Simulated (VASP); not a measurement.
A cell of HfS$_{2}$ (1T layered) near equilibrium:

```yaml
crystal:
  lattice:
    - [1.79435, -3.10791, 0.00000]
    - [1.79435, 3.10791, 0.00000]
    - [0.00000, 0.00000, 5.90745]
  atoms:
    - { symbol: Hf, position: [0.00000, 0.00000, 0.00000] }
    - { symbol: S, position: [0.33333, 0.66667, 0.24477] }
    - { symbol: S, position: [0.66667, 0.33333, 0.75523] }
```

Computed with PBEsol GGA, VASP's PBE PAW potentials (set 64) (plane waves; VASP).

Without a dispersion term in the relaxation, distances and binding between the weakly bound layers, chains or molecules are unreliable, and so is what depends on them.

```tsv
run	ΔE (meV/atom)	σxx	σyy	σzz	largest shear component, with its sign (GPa)
as it is	0.0	-0.02	-0.02	0.10	0.00
after one change	1.4	0.26	1.48	0.36	-0.07
```
Stress is in GPa, positive when the cell is compressed.

Question: Which change was made?
A) biaxial strain of -1.0 % in the yz plane with the ions relaxed
B) uniaxial strain of +1.0 % along z
C) shear strain γ_xy = -0.5 % with the ions relaxed

Answer: A, biaxial strain of -1.0 % in the yz plane with the ions relaxed

The compound is HfS2 in the 1T layered structure.
